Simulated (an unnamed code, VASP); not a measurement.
One calculation of MoSeS, two programs

```
Mo S Se
1.0
     3.17423    0.00000    0.00000
    -1.58711    2.74896    0.00000
     0.00000    0.00000   18.85934
Mo S Se
1 1 1
Direct
  0.00000 0.00000 0.30747
  0.33333 0.66667 0.39022
  0.66667 0.33333 0.21210
```

Alike in both runs: task single point; functional PBE; dispersion D3(BJ); k mesh 9 × 9 × 1; occupations gaussian, width 0.1 eV; no spin polarisation.

```csv
,VASP,unnamed code
version,VASP 6.6.1,unnamed code
potentials or method,"VASP PAW PBE potentials, release 64 (Mo_sv, S, Se)","scalar-relativistic, plane waves, PAW"
plane-wave cutoff (eV),520,420
valence electrons in the cell,26,36
```

```csv
,VASP,unnamed code,unnamed code less VASP
gap on the k mesh at the Fermi level (eV),none,none,-
rms of the force components (eV/Å),0.012,0.013,+0.0016
"work function, face that differs most (eV)",4.99,5.13,+0.132
```

Atom by atom the forces differ by 0.017 eV/Å (rms over components). A gap of «none» marks a metal or a gap that the smearing closes. With one functional, cell and mesh, what is left measures potentials, basis and numerics. The two sets of potentials don't hold the same shells in valence.
